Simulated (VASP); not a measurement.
Given:

```xyz
2
Lattice="0.0000 2.3460 2.3930 2.3930 0.0000 2.3930 2.3930 2.3460 0.0000" Properties=species:S:1:pos:R:3 pbc="T T T"
Na     0.0000     0.0000     0.0000
F      2.3930     2.3460     2.3930
```

The numbers are results of PBE GGA, VASP's PBE PAW potentials (set 64) (plane waves; VASP), not measurements. Numerical set-up: 600 eV cut-off, 10×10×10 Γ-centred mesh, Gaussian smearing of 0.050 eV, potentials Na_pv F.

### Question
Give the stress tensor in GPa (positive for a compressed cell).

### Answer

```
-1.99   0.00   0.00
 0.00  -0.81   0.00
 0.00   0.00  -1.99
```
The pressure is its mean diagonal, -1.59 GPa.

The compound is NaF in the rock salt structure. This cell was strained or had an atom moved on purpose.
